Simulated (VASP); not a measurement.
These are PBEsol GGA, VASP's PBE PAW potentials (set 64) (plane waves; VASP) values and carry that method's errors.

The input files of a VASP run:

**POSCAR**
```
VZn2N3
1
    4.7234534131    -2.7654829353     0.0000000000
    4.7234534131     2.7654829353     0.0000000000
    0.0000000000     0.0000000000     5.2237311217
V Zn N
2 4 6
Direct
  0.1617878183   0.8382121817   0.4345542969
  0.8382121817   0.1617878183   0.9345542969
  0.5024509466   0.8306207999   0.9405112513
  0.4975490534   0.1693792001   0.4405112513
  0.1693792001   0.4975490534   0.9405112513
  0.8306207999   0.5024509466   0.4405112513
  0.4725637318   0.8330059481   0.3831262463
  0.5274362682   0.1669940519   0.8831262463
  0.1669940519   0.5274362682   0.3831262463
  0.8330059481   0.4725637318   0.8831262463
  0.1470717891   0.8529282109   0.8625407081
  0.8529282109   0.1470717891   0.3625407081
```

INCAR:
```
SYSTEM = VZn2N3
PREC = Accurate; ENCUT = 520; LREAL = .False.
LASPH = .True.
EDIFF = 1E-7; NELM = 100; ALGO = Normal
LMAXMIX = 4
ISMEAR = 0; SIGMA = 0.01
GGA = PS
ISIF = 2
LWAVE = .False.; LCHARG = .False.
DIPOL = 0.123 0.137 0.151
LCALCPOL = .True.
```

### KPOINTS
```
Automatic mesh
0
Gamma
5 5 5
0 0 0
```

POTCAR, in this order: V_sv Zn N (PBE.64 set). Program: vasp_std.

Output

### OUTCAR
```
 ion  position               nearest neighbor table
   1  0.162  0.838  0.435-   7 1.71   9 1.71  12 1.75  11 2.24
   2  0.838  0.162  0.935-   8 1.71  10 1.71  11 1.75  12 2.24
   3  0.502  0.831  0.941-  11 1.93  10 1.93   8 1.94   7 2.32
   4  0.498  0.169  0.441-  12 1.93   9 1.93   7 1.94   8 2.32
   5  0.169  0.498  0.941-  11 1.93   8 1.93  10 1.94   9 2.32
   6  0.831  0.502  0.441-  12 1.93   7 1.93   9 1.94  10 2.32
   7  0.473  0.833  0.383-   1 1.71   6 1.93   4 1.94   3 2.32
   8  0.527  0.167  0.883-   2 1.71   5 1.93   3 1.94   4 2.32
   9  0.167  0.527  0.383-   1 1.71   4 1.93   6 1.94   5 2.32
  10  0.833  0.473  0.883-   2 1.71   3 1.93   5 1.94   6 2.32
  11  0.147  0.853  0.863-   2 1.75   3 1.93   5 1.93   1 2.24
  12  0.853  0.147  0.363-   1 1.75   6 1.93   4 1.93   2 2.24
  LATTYP: Found a base centered orthorhombic cell.
 ALAT       =     5.5309658706
 B/A-ratio  =     1.7080030952
 C/A-ratio  =     0.9444518813
 Subroutine PRICEL returns:
 Original cell was already a primitive cell.
 Subroutine GETGRP returns: Found  4 space group operations
The static configuration has the point symmetry C_1h.
 The point group associated with its full space group is C_2v.
The dynamic configuration has the point symmetry C_1h.
 Subroutine INISYM returns: Found  4 space group operations
 Subroutine IBZKPT returns following result:
 Found     27 irreducible k-points:

 Following reciprocal coordinates:
            Coordinates               Weight
  0.000000  0.000000  0.000000      1.000000
  0.200000 -0.000000  0.000000      4.000000
  0.400000  0.000000  0.000000      4.000000
  0.200000  0.200000  0.000000      2.000000
  0.400000  0.200000  0.000000      4.000000
 -0.400000  0.200000  0.000000      4.000000
 -0.200000  0.200000  0.000000      2.000000
  0.400000  0.400000  0.000000      2.000000
 -0.400000  0.400000  0.000000      2.000000
  0.000000  0.000000  0.200000      2.000000
  0.200000 -0.000000  0.200000      8.000000
  0.400000  0.000000  0.200000      8.000000
  0.200000  0.200000  0.200000      4.000000
  0.400000  0.200000  0.200000      8.000000
 -0.400000  0.200000  0.200000      8.000000
 -0.200000  0.200000  0.200000      4.000000
  0.400000  0.400000  0.200000      4.000000
 -0.400000  0.400000  0.200000      4.000000
  0.000000  0.000000  0.400000      2.000000
  0.200000 -0.000000  0.400000      8.000000
  0.400000  0.000000  0.400000      8.000000
  0.200000  0.200000  0.400000      4.000000
  0.400000  0.200000  0.400000      8.000000
 -0.400000  0.200000  0.400000      8.000000
 -0.200000  0.200000  0.400000      4.000000
  0.400000  0.400000  0.400000      4.000000
 -0.400000  0.400000  0.400000      4.000000
 Subroutine IBZKPT_HF returns following result:
   k-points           NKPTS =     27   k-points in BZ     NKDIM =     27   number of bands    NBANDS=     62
   number of dos      NEDOS =    301   number of ions     NIONS =     12
   total plane-waves  NPLWV =  70560
   dimension x,y,z NGX =    42 NGY =   42 NGZ =   40
   dimension x,y,z NGXF=    84 NGYF=   84 NGZF=   80
   ions per type =               2   4   6
   PREC   = accura    normal or accurate (medium, high low for compatibility)
   ISTART =      0    job   : 0-new  1-cont  2-samecut
   ICHARG =      2    charge: 1-file 2-atom 10-const
   ISPIN  =      1    spin polarized calculation?
   LNONCOLLINEAR =      F non collinear calculations
   LSORBIT =      F    spin-orbit coupling
   INIWAV =      1    electr: 0-lowe 1-rand  2-diag
   ENCUT  =  520.0 eV  38.22 Ry    6.18 a.u.  10.18 10.18  9.71*2*pi/ulx,y,z
   NELM   =    100;   NELMIN=  2; NELMDL= -5     # of ELM steps
   EDIFF  = 0.1E-06   stopping-criterion for ELM
   LREAL  =      F    real-space projection
   NLSPLINE    = F    spline interpolate recip. space projectors
...
```

File OSZICAR:
```
       N       E                     dE             d eps       ncg     rms          rms(c)
DAV:   1     0.129889550444E+04    0.12989E+04   -0.52196E+04  3444   0.228E+03
DAV:   2     0.127641714475E+03   -0.11713E+04   -0.11319E+04  3348   0.615E+02
DAV:   3    -0.854650670099E+02   -0.21311E+03   -0.20567E+03  3810   0.229E+02
DAV:   4    -0.102804063389E+03   -0.17339E+02   -0.17238E+02  3676   0.674E+01
DAV:   5    -0.103317937324E+03   -0.51387E+00   -0.51255E+00  4082   0.119E+01    0.680E+01
DAV:   6    -0.953194711209E+02    0.79985E+01   -0.17755E+02  4898   0.111E+02    0.439E+01
DAV:   7    -0.852368797017E+02    0.10083E+02   -0.16617E+02  4550   0.135E+02    0.348E+01
DAV:   8    -0.845299414693E+02    0.70694E+00   -0.37683E+01  4286   0.498E+01    0.211E+01
DAV:   9    -0.814616937447E+02    0.30682E+01   -0.52896E+00  4552   0.230E+01    0.634E+00
DAV:  10    -0.812435314703E+02    0.21816E+00   -0.18839E+00  4152   0.918E+00    0.326E+00
DAV:  11    -0.812078856666E+02    0.35646E-01   -0.25940E-01  4456   0.330E+00    0.136E+00
DAV:  12    -0.812142941211E+02   -0.64085E-02   -0.13977E-01  4134   0.270E+00    0.159E+00
DAV:  13    -0.812046165901E+02    0.96775E-02   -0.24102E-02  3830   0.141E+00    0.554E-01
DAV:  14    -0.812032631778E+02    0.13534E-02   -0.60755E-03  3910   0.511E-01    0.112E-01
DAV:  15    -0.812032849652E+02   -0.21787E-04   -0.55825E-04  4642   0.189E-01    0.971E-02
DAV:  16    -0.812032810960E+02    0.38692E-05   -0.12530E-04  4380   0.109E-01    0.287E-02
DAV:  17    -0.812032852149E+02   -0.41189E-05   -0.17692E-05  4080   0.359E-02    0.354E-02
DAV:  18    -0.812032802092E+02    0.50057E-05   -0.10648E-05  3886   0.249E-02    0.115E-02
DAV:  19    -0.812032800410E+02    0.16819E-06   -0.22641E-06  4018   0.974E-03    0.143E-03
DAV:  20    -0.812032800607E+02   -0.19732E-07   -0.25866E-07  2614   0.497E-03
   1 F= -.81203280E+02 E0= -.81203280E+02  d E =-.517388E-35
```

OUTCAR:
```
------------------------ aborting loop because EDIFF is reached ----------------------------------------
  FORCE on cell =-STRESS in cart. coord.  units (eV):
  Direction    XX          YY          ZZ          XY          YZ          ZX
  --------------------------------------------------------------------------------------
  Total       13.8276528     13.7975297     -6.2880589      0.0000000      0.0000000      0.0000000
  in kB      162.3370386    161.9833922    -73.8219909      0.0000000      0.0000000      0.0000000
  external PRESSURE =      83.4994800 kB  Pullay stress =       0.0000000 kB
  volume of cell :      136.47
      direct lattice vectors                 reciprocal lattice vectors
     4.723453413 -2.765482935  0.000000000     0.105854754 -0.180800248  0.000000000
     4.723453413  2.765482935  0.000000000     0.105854754  0.180800248  0.000000000
     0.000000000  0.000000000  5.223731122     0.000000000  0.000000000  0.191434049
 POSITION                                       TOTAL-FORCE (eV/Angst)
 -----------------------------------------------------------------------------------
      4.72345      1.87064      2.26999         0.000000      0.047695      2.789442
      4.72345     -1.87064      4.88186         0.000000     -0.047695      2.789442
      6.29670      0.90755      4.91298         0.104802     -0.079401      0.382584
      3.15020     -0.90755      2.30111        -0.104802      0.079401      0.382584
      3.15020      0.90755      4.91298        -0.104802     -0.079401      0.382584
      6.29670     -0.90755      2.30111         0.104802      0.079401      0.382584
      6.16680      0.99680      2.00135         0.942576     -0.560245     -0.780436
      3.28011     -0.99680      4.61321        -0.942576      0.560245     -0.780436
      3.28011      0.99680      2.00135        -0.942576     -0.560245     -0.780436
      6.16680     -0.99680      4.61321         0.942576      0.560245     -0.780436
      4.72345      1.95203      4.50568         0.000000     -0.919875     -1.993739
      4.72345     -1.95203      1.89382         0.000000      0.919875     -1.993739
 -----------------------------------------------------------------------------------
    total drift:                               -0.000006      0.000000      0.000682
  FREE ENERGIE OF THE ION-ELECTRON SYSTEM (eV)
  ---------------------------------------------------
  free  energy   TOTEN  =       -81.2032800607 eV

  energy  without entropy=      -81.2032800607  energy(sigma->0) =      -81.20328006

            Ionic dipole moment: p[ion]=(    32.87524    -4.02654    10.58790 ) |e| Angst

 Total electronic dipole moment: p[elc]=(    -0.00000     0.00000    -3.76330 ) |e| Angst
```
(Selected blocks of OUTCAR.)

OUTCAR:
```
 val. band max:        3.2620603756   @ k =  -0.4000   0.2000   0.0000

 cond. band min:       5.2601703839   @ k =   0.0000   0.0000   0.0000


 Fermi energy:         3.3472835452

 k-point     1 :       0.0000    0.0000    0.0000
  band No.  band energies     occupation
      1     -60.1889      2.00000
      2     -60.1802      2.00000
      3     -34.3250      2.00000
      4     -34.2945      2.00000
      5     -34.2631      2.00000
      6     -34.2542      2.00000
      7     -34.2457      2.00000
      8     -34.1745      2.00000
      9     -11.2928      2.00000
     10     -10.1021      2.00000
     11      -9.5540      2.00000
     12      -9.5445      2.00000
     13      -9.4178      2.00000
     14      -9.4064      2.00000
     15      -2.7295      2.00000
     16      -2.7033      2.00000
     17      -2.6811      2.00000
     18      -2.6741      2.00000
     19      -2.2763      2.00000
     20      -2.2694      2.00000
     21      -2.2662      2.00000
     22      -2.2561      2.00000
     23      -2.2056      2.00000
     24      -2.1365      2.00000
     25      -2.1262      2.00000
     26      -2.0174      2.00000
     27      -1.9623      2.00000
     28      -1.8861      2.00000
     29      -1.8289      2.00000
     30      -1.7251      2.00000
     31      -1.6691      2.00000
     32      -1.6585      2.00000
     33      -1.6170      2.00000
     34      -1.6004      2.00000
     35      -1.2573      2.00000
     36      -0.5827      2.00000
     37      -0.4231      2.00000
     38      -0.2317      2.00000
     39      -0.0791      2.00000
     40      -0.0214      2.00000
     41       0.0369      2.00000
     42       0.5472      2.00000
     43       0.5798      2.00000
     44       1.2126      2.00000
     45       1.3713      2.00000
     46       1.6754      2.00000
     47       1.6940      2.00000
     48       1.7626      2.00000
     49       1.8016      2.00000
     50       1.9937      2.00000
     51       2.1001      2.00000
...
```

The structure comes from a computed database's VZn2N3 entry (Cmc2_1); how it stands against other phases isn't given here. It was relaxed first, and its atoms were then moved halfway towards a centrosymmetric structure, as one point on a polarisation path. So the large forces and stress are expected, and the energy, bands and dipole aren't those of the relaxed crystal. The run is not spin-polarised, so no magnetic state was tried.
